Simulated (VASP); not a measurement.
Here is a VASP 6.6.1 calculation.

File INCAR:

```
SYSTEM = CaAg2Ge2
PREC     = Accurate       ! precision mode
ENCUT    = 520            ! plane-wave cutoff, eV
EDIFF    = 1E-6           ! SCF threshold, eV
ISMEAR   = 0              ! smearing method
SIGMA    = 0.1            ! smearing width, eV
LREAL    = .FALSE.        ! projectors in reciprocal space
LASPH    = .TRUE.         ! aspherical terms in the spheres
NELM     = 100            ! most SCF steps
ALGO     = Normal         ! electronic algorithm
ISIF     = 2              ! what is computed and relaxed
LWAVE    = .FALSE.        ! write WAVECAR
LCHARG   = .TRUE.         ! write CHGCAR
GGA      = PE             ! functional
LELF     = .TRUE.         ! ELF
LVHAR    = .TRUE.       
NBANDS   = 38             ! bands
```

KPOINTS

```
regular mesh
0
G
  3 4 1
  0 0 0
```

Contents of POSCAR:

```
CaAg2Ge2
1.0
   -6.4301320000      0.0000000000      0.0000000000
   -1.5630880000      4.0838880000      0.0000000000
    0.0000000000      0.0000000000    -14.6844970000
Ag Ge Ca
2 2 1
Direct
    0.3068655385      0.8231846711      0.7955426733
    0.4842699453      0.1971452204      0.9559719342
    0.7377797156      0.5062888600      0.9247302785
    0.0880562186      0.4951198466      0.8522301445
    0.7561449907      0.0825845371      0.7667494501
```

Potentials or basis: VASP PAW PBE potentials, release 64 (Ag, Ge_d, Ca_sv).

Command:

```bash
$ cat potpaw_PBE.64/Ag/POTCAR potpaw_PBE.64/Ge_d/POTCAR potpaw_PBE.64/Ca_sv/POTCAR > POTCAR
$ mpirun -np 1 vasp_std > vasp.out
```

Problem. Estimate the largest force.

Solution. 1.321 eV/Å.

Problem. Predict the band gap on the k mesh.

Solution. None (metal or under the smearing width).

Forces in eV/Å, atoms in the order of the input:
```
Ag  -0.571  0.621 -0.344
Ag   0.367 -0.583  0.608
Ge  -0.190  1.307 -0.047
Ge   0.067 -1.311 -0.054
Ca   0.327 -0.033 -0.163
```

Caveat: the k mesh is coarse (spacing up to 0.38 Å⁻¹), so the values aren't converged.

The PBE single point behind this (5 atoms in its input) needed 2.1 min on one MPI rank of AMD EPYC 9R45 (Zen 5). The host was shared with other jobs.
